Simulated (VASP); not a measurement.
A run of VASP 6.6.1:

Contents of INCAR:

```
ALGO     = Normal         # electronic algorithm
EDIFF    = 1E-6           # SCF threshold, eV
ENCUT    = 520            # plane-wave cutoff, eV
ISIF     = 2              # what is computed and relaxed
ISMEAR   = 0              # smearing method
ISPIN    = 2              # spin polarisation
LASPH    = T              # aspherical terms in the spheres
LCHARG   = F              # write CHGCAR
LDAU     = T              # DFT+U
LDAUJ    = 0 0          
LDAUL    = 2 -1           # shell
LDAUPRINT= 1            
LDAUTYPE = 2            
LDAUU    = 4 0            # U, eV
LMAXMIX  = 4              # l up to which the mixer works
LORBIT   = 11             # projections on sites
LREAL    = F              # projectors in reciprocal space
LWAVE    = F              # write WAVECAR
MAGMOM   = 1 0            # initial moments
NELM     = 100            # most SCF steps
NUPDOWN  = 3              # fixed moment
PREC     = Accurate       # precision mode
SIGMA    = 0.05           # smearing width, eV
```

Contents of KPOINTS:

```
k-points
0
Gamma
  7 7 6
```

The input POSCAR:

```
RuN
1.0
    2.9828019900      0.0000000000      0.0000000000
   -1.4914010000      2.5831823000      0.0000000000
    0.0000000000      0.0000000000      2.9110669600
Ru N
1 1
Direct
    0.0000000000      0.0000000000      0.0000000000
    0.6666666667      0.3333333333      0.5000000000
```

Potentials or basis: VASP PAW LDA potentials, release 64 (Ru_pv, N).

The run is started by

```sh
$ cat potpaw_LDA.64/Ru_pv/POTCAR potpaw_LDA.64/N/POTCAR > POTCAR
$ mpirun -np 1 vasp_std > vasp.out
```

Hardware: 1 thread of Intel(R) Xeon(R) Platinum 8375C CPU @ 2.90GHz (Ice Lake), on a shared host.

Question: How long does it take, and how much memory?

Answer: Run time: 16 s on 1 thread of Intel(R) Xeon(R) Platinum 8375C CPU @ 2.90GHz (Ice Lake), on a shared host, peak memory 0.14 GiB. Counts: scf iterations 15, k points 32.
